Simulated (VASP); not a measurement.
# TmN (Pm-3m) in VASP: single point with LDA+U

Aim: the single point of TmN with LDA+U.

Everything below comes from runs of VASP 6.6.1. Logs are shortened: lines on timing, memory, paths and dates and some standing lists are left out, and cuts for length are marked.

## Step 1: The cell of the first run

Symmetry: Pm-3m, No. 221, cubic system. The conventional cell has a = 2.924 Å, b = 2.924 Å, c = 2.924 Å, α = 90.00°, β = 90.00°, γ = 90.00°. Within 3.3 Å of Tm (site symmetry m-3m) lie 8 N at 2.53 Å and 6 Tm at 2.92 Å. N (site symmetry m-3m) has 8 Tm at 2.53 Å and 6 N at 2.92 Å within 3.3 Å.

## Step 2: Single point, LDA+U, collinear spin, ferromagnetic start

Input file INCAR:

```
ALGO = Normal ; EDIFF = 1E-6
ENCUT = 600 ; GGA = CA
GGA_COMPAT = F ; ISIF = 2
ISMEAR = 0 ; ISPIN = 2
LASPH = T ; LCHARG = F
LDAU = T ; LDAUJ = 0 0
LDAUL = 3 -1 ; LDAUPRINT = 1
LDAUTYPE = 2 ; LDAUU = 4 0
LMAXMIX = 6 ; LORBIT = 11
LREAL = F ; LWAVE = F
MAGMOM = 1.89 1.89 0.27 0.27 ; NBANDS = 40
NELM = 200 ; NUPDOWN = 4.0
PREC = Accurate ; SIGMA = 0.05
```

Input file KPOINTS:

```
k-points
0
Gamma
  6 6 3
```

Input file POSCAR:

```
TmN
1.0
    2.9240485800      0.0000000000      0.0000000000
    0.0000000000      2.9240485800      0.0000000000
    0.0000000000      0.0000000000      5.8480971600
Tm N
2 2
Direct
    0.0000000000      0.0000000000      0.0000000000
    0.0000000000      0.0000000000      0.5000000000
    0.5000000000      0.5000000000      0.2500000000
    0.5000000000      0.5000000000      0.7500000000
```

Potentials or basis: VASP PAW PBE potentials, release 64 (Tm, N).

Run with:

```
$ cat potpaw_PBE.64/Tm/POTCAR potpaw_PBE.64/N/POTCAR > POTCAR
$ mpirun -np 1 vasp_std > vasp.out
```

OUTCAR:

```text
EDIFF = 1E-6
   ENCUT = 600
   GGA = CA
   ISIF = 2
   ISMEAR = 0
   ISPIN = 2
   LASPH = T
   LORBIT = 11
   LREAL = F
   NELM = 200
   NUPDOWN = 4.0
   PREC = Accurate

 ion  position               nearest neighbor table
   1  0.000  0.000  0.000-   3 2.53   4 2.53   3 2.53   4 2.53   3 2.53   4 2.53   3 2.53   4 2.53
                             2 2.92   2 2.92
   2  0.000  0.000  0.500-   3 2.53   4 2.53   3 2.53   4 2.53   3 2.53   4 2.53   3 2.53   4 2.53
                             1 2.92   1 2.92
   3  0.500  0.500  0.250-   1 2.53   2 2.53   1 2.53   2 2.53   1 2.53   2 2.53   1 2.53   2 2.53

   4  0.500  0.500  0.750-   1 2.53   2 2.53   1 2.53   2 2.53   1 2.53   2 2.53   1 2.53   2 2.53

  LATTYP: Found a simple tetragonal cell.
 ALAT       =     2.9240485800
 C/A-ratio  =     2.0000000000

  Lattice vectors:

 A1 = (   2.9240485800,   0.0000000000,   0.0000000000)
 A2 = (   0.0000000000,   2.9240485800,   0.0000000000)
 A3 = (   0.0000000000,   0.0000000000,   5.8480971600)

Analysis of symmetry for initial positions (statically):
=====================================================================
 Subroutine PRICEL returns following result:

  LATTYP: Found a simple cubic cell.
 ALAT       =     2.9240485800
[... 12 lines left out ...]
 Subroutine GETGRP returns: Found 16 space group operations
 (whereof 16 operations were pure point group operations)
 out of a pool of 16 trial point group operations.

The static configuration has the point symmetry D_4h.

Analysis of symmetry for dynamics (positions and initial velocities):
=====================================================================
 Subroutine PRICEL returns following result:

  LATTYP: Found a simple cubic cell.
 ALAT       =     2.9240485800
[... 12 lines left out ...]
 Subroutine GETGRP returns: Found 16 space group operations
 (whereof 16 operations were pure point group operations)
 out of a pool of 16 trial point group operations.

The dynamic configuration has the point symmetry D_4h.

Analysis of structural, dynamic, and magnetic symmetry:
=====================================================================
 Subroutine PRICEL returns following result:

  LATTYP: Found a simple cubic cell.
 ALAT       =     2.9240485800
[... 12 lines left out ...]
 Subroutine GETGRP returns: Found 16 space group operations
 (whereof 16 operations were pure point group operations)
 out of a pool of 16 trial point group operations.

The overall configuration has the point symmetry D_4h.

 Subroutine INISYM returns: Found 16 space group operations
 (whereof 16 operations are pure point group operations),
 and found     2 'primitive' translations

----------------------------------------------------------------------------------------

                                     Primitive cell

  volume of cell :      25.0008

  direct lattice vectors                    reciprocal lattice vectors
     2.924048580  0.000000000  0.000000000     0.341991582  0.000000000  0.000000000
     0.000000000  2.924048580  0.000000000     0.000000000  0.341991582  0.000000000
     0.000000000  0.000000000  2.924048580     0.000000000  0.000000000  0.341991582

  length of vectors
     2.924048580  2.924048580  2.924048580     0.341991582  0.341991582  0.341991582
[... 177 lines left out ...]
 -0.0000  0.4116  0.0000  0.0000  0.0000 -0.0000  0.0000
 -0.0043  0.0000  0.9949  0.0000 -0.0000 -0.0000 -0.0000
  0.0000  0.0000  0.0000  0.9870  0.0000  0.0000 -0.0000
  0.0000  0.0000 -0.0000  0.0000  0.9949  0.0000  0.0043
 -0.0000 -0.0000 -0.0000  0.0000  0.0000  0.0139  0.0000
 -0.0000  0.0000 -0.0000 -0.0000  0.0043  0.0000  0.9921

 occupancies and eigenvectors

  o =  0.0139  v =  0.0000  0.0000  0.0000  0.0000  0.0000  0.0000  0.0000 -0.0000  0.0000  0.0000 -0.0000  0.0000  1.0000 -0.0000      0.0000  0.0000  0.0000  0.0000  0.0000  0.0000  0.0000  0.0000  0.0000  0.0000  0.0000  0.0000  0.0000  0.0000
  o =  0.4116  v =  0.0000  0.0000  0.0000  0.0000  0.0000  0.0000  0.0000 -0.0000 -1.0000  0.0000 -0.0000  0.0000  0.0000 -0.0000      0.0000  0.0000  0.0000  0.0000  0.0000  0.0000  0.0000  0.0000  0.0000  0.0000  0.0000  0.0000  0.0000  0.0000
  o =  0.9870  v =  0.0000  0.0000  0.0000  0.0000  0.0000  0.0000  0.0000 -0.0000  0.0000 -0.0000  1.0000  0.0000 -0.0000 -0.0000      0.0000  0.0000  0.0000  0.0000  0.0000  0.0000  0.0000  0.0000  0.0000  0.0000  0.0000  0.0000  0.0000  0.0000
  o =  0.9890  v =  0.0000  0.0000  0.0000  0.0000  0.0000  0.0000  0.0000  0.8109 -0.0000  0.5851  0.0000 -0.0025  0.0000  0.0035      0.0000  0.0000  0.0000  0.0000  0.0000  0.0000  0.0000  0.0000  0.0000  0.0000  0.0000  0.0000  0.0000  0.0000
  o =  0.9890  v =  0.0000  0.0000  0.0000  0.0000  0.0000  0.0000  0.0000  0.0035  0.0000  0.0025 -0.0000  0.5851 -0.0000 -0.8109      0.0000  0.0000  0.0000  0.0000  0.0000  0.0000  0.0000  0.0000  0.0000  0.0000  0.0000  0.0000  0.0000  0.0000
  o =  0.9963  v =  0.0000  0.0000  0.0000  1.0000 -0.0000  0.0000  0.0000  0.0000  0.0000  0.0000  0.0000  0.0000  0.0000  0.0000      0.0000  0.0000  0.0000  0.0000  0.0000  0.0000  0.0000  0.0000  0.0000  0.0000  0.0000  0.0000  0.0000  0.0000
  o =  0.9967  v =  0.0000  0.0000  0.0000  0.0000  0.5998 -0.0000 -0.8002  0.0000  0.0000  0.0000  0.0000  0.0000  0.0000  0.0000      0.0000  0.0000  0.0000  0.0000  0.0000  0.0000  0.0000  0.0000  0.0000  0.0000  0.0000  0.0000  0.0000  0.0000
  o =  0.9967  v = -0.8002  0.0000 -0.5998  0.0000  0.0000  0.0000 -0.0000  0.0000  0.0000  0.0000  0.0000  0.0000  0.0000  0.0000      0.0000  0.0000  0.0000  0.0000  0.0000  0.0000  0.0000  0.0000  0.0000  0.0000  0.0000  0.0000  0.0000  0.0000
  o =  0.9980  v =  0.0000  0.0000  0.0000  0.0000  0.0000  0.0000  0.0000  0.5851  0.0000 -0.8110 -0.0000 -0.0009  0.0000 -0.0006      0.0000  0.0000  0.0000  0.0000  0.0000  0.0000  0.0000  0.0000  0.0000  0.0000  0.0000  0.0000  0.0000  0.0000
  o =  0.9980  v =  0.0000  0.0000  0.0000  0.0000  0.0000  0.0000  0.0000 -0.0006 -0.0000  0.0009 -0.0000 -0.8110 -0.0000 -0.5851      0.0000  0.0000  0.0000  0.0000  0.0000  0.0000  0.0000  0.0000  0.0000  0.0000  0.0000  0.0000  0.0000  0.0000
  o =  0.9993  v = -0.5998 -0.0000  0.8002 -0.0000 -0.0000 -0.0000  0.0000  0.0000  0.0000  0.0000  0.0000  0.0000  0.0000  0.0000      0.0000  0.0000  0.0000  0.0000  0.0000  0.0000  0.0000  0.0000  0.0000  0.0000  0.0000  0.0000  0.0000  0.0000
  o =  0.9993  v =  0.0000 -0.0000 -0.0000  0.0000  0.8002 -0.0000  0.5998  0.0000  0.0000  0.0000  0.0000  0.0000  0.0000  0.0000      0.0000  0.0000  0.0000  0.0000  0.0000  0.0000  0.0000  0.0000  0.0000  0.0000  0.0000  0.0000  0.0000  0.0000
  o =  1.0009  v =  0.0000 -0.0000  0.0000 -0.0000  0.0000  1.0000  0.0000  0.0000  0.0000  0.0000  0.0000  0.0000  0.0000  0.0000      0.0000  0.0000  0.0000  0.0000  0.0000  0.0000  0.0000  0.0000  0.0000  0.0000  0.0000  0.0000  0.0000  0.0000
  o =  1.0138  v =  0.0000  1.0000  0.0000 -0.0000 -0.0000  0.0000  0.0000  0.0000  0.0000  0.0000  0.0000  0.0000  0.0000  0.0000      0.0000  0.0000  0.0000  0.0000  0.0000  0.0000  0.0000  0.0000  0.0000  0.0000  0.0000  0.0000  0.0000  0.0000

 number of electron      55.9999969 magnetization       3.9999979

 Free energy of the ion-electron system (eV)
  ---------------------------------------------------
  ext. energy  EPLUGINS =         0.00000000
  ---------------------------------------------------
  free energy    TOTEN  =       -28.74529280 eV

  energy without entropy =      -28.74332904  energy(sigma->0) =      -28.74431092

 E-fermi :   3.9228     XC(G=0): -13.3361

 val. band max:        4.1872193159   @ k =   0.0000   0.0000   0.0000
 cond. band min:       3.9614354995   @ k =   0.1667   0.1667   0.3333
 fundamental gap:     -0.2257838164
 Fermi energy:         4.3506107888

 spin component 1

 k-point     1 :       0.0000    0.0000    0.0000
  band No.  band energies     occupation
      1     -46.1067      1.00000
      2     -45.9749      1.00000
      3     -20.4777      1.00000
      4     -18.7044      1.00000
      5     -18.6978      1.00000
      6     -18.6978      1.00000
[... 849 lines left out ...]
     39      16.2747      0.00000
     40      16.4551      0.00000
 Fermi energy:         3.9227966689

 spin component 2

 k-point     1 :       0.0000    0.0000    0.0000
  band No.  band energies     occupation
      1     -45.4670      1.00000
      2     -45.3295      1.00000
      3     -20.0650      1.00000
      4     -18.2269      1.00000
      5     -18.2230      1.00000
      6     -18.2230      1.00000
[... 849 lines left out ...]
     39      16.5831      0.00000
     40      16.7681      0.00000

------------------------ aborting loop because EDIFF is reached ----------------------------------------

  FORCE on cell =-STRESS in cart. coord.  units (eV):
  Direction    XX          YY          ZZ          XY          YZ          ZX
  --------------------------------------------------------------------------------------
  -------------------------------------------------------------------------------------
  Total       -1.8579438     -1.8579438     -1.9692064      0.0000000     -0.0000000     -0.0000000
  in kB      -59.5332233    -59.5332233    -63.0983618      0.0000000     -0.0000000     -0.0000000
  external PRESSURE =     -60.7216028 kB  Pullay stress =       0.0000000 kB

 VOLUME and BASIS-vectors are now :
 -----------------------------------------------------------------------------
  energy-cutoff  :      600.00
  volume of cell :       50.00
      direct lattice vectors                 reciprocal lattice vectors
     2.924048580  0.000000000  0.000000000     0.341991582  0.000000000  0.000000000
     0.000000000  2.924048580  0.000000000     0.000000000  0.341991582  0.000000000
     0.000000000  0.000000000  5.848097160     0.000000000  0.000000000  0.170995791

 POSITION                                       TOTAL-FORCE (eV/Angst)
 -----------------------------------------------------------------------------------
      0.00000      0.00000      0.00000         0.000000     -0.000000      0.000000
      0.00000      0.00000      2.92405        -0.000000      0.000000     -0.000000
      1.46202      1.46202      1.46202        -0.000000      0.000000      0.000000
      1.46202      1.46202      4.38607        -0.000000      0.000000      0.000000
 -----------------------------------------------------------------------------------
    total drift:                                0.000000      0.000000      0.000000

  FREE ENERGIE OF THE ION-ELECTRON SYSTEM (eV)
  ---------------------------------------------------
  free  energy   TOTEN  =       -28.7452928000 eV

  energy  without entropy=      -28.7433290357  energy(sigma->0) =      -28.74431092

 total charge

# of ion       s       p       d       f       tot
--------------------------------------------------
    1        2.149   6.027   0.596  12.375  21.147
    2        2.149   6.027   0.596  12.375  21.147
    3        1.226   2.358   0.000   0.000   3.584
    4        1.226   2.358   0.000   0.000   3.584
--------------------------------------------------
tot          6.750  16.770   1.192  24.751  49.463

 magnetization (x)

# of ion       s       p       d       f       tot
--------------------------------------------------
    1        0.000  -0.008   0.017   1.616   1.625
    2        0.000  -0.008   0.017   1.616   1.625
    3        0.011   0.246   0.000   0.000   0.258
    4        0.011   0.246   0.000   0.000   0.258
--------------------------------------------------
tot          0.023   0.476   0.034   3.231   3.765
```

It took 5 min on 1 thread of Intel Xeon (Emerald Rapids), shared host; peak memory 0.23 GiB.

Results:

| Quantity | Value |
| --- | --- |
| Free energy | -28.7453 eV |
| Pressure | -6.1 GPa |
| Net moment | 4.00 μB per cell |
| Site moments | Tm +1.62; N +0.26 μB |
| Valence electrons inside the program's atomic spheres | Tm 21.15; N 3.58 |

Eigenvalues of the final occupation matrices:
| site | spin | trace | eigenvalues |
| --- | --- | --- | --- |
| site 1 f | 1 | 7.00 | 1.00 1.00 1.00 1.00 1.00 1.00 1.01 |
| site 1 f | 2 | 5.39 | 0.01 0.41 0.99 0.99 0.99 1.00 1.00 |
| site 2 f | 1 | 7.00 | 1.00 1.00 1.00 1.00 1.00 1.00 1.01 |
| site 2 f | 2 | 5.39 | 0.01 0.41 0.99 0.99 0.99 1.00 1.00 |

Caveat: the magnetic or orbital state may not be the lowest; the cell stands under tension; the PAW data sets were made with another functional, which shifts forces and pressure a little; spin-orbit coupling is left out, which moves the levels of the heavy elements; the total moment is fixed, so each spin has its own Fermi level and the state may be an excited one. The state reached can hang on the start; a lower one may exist.
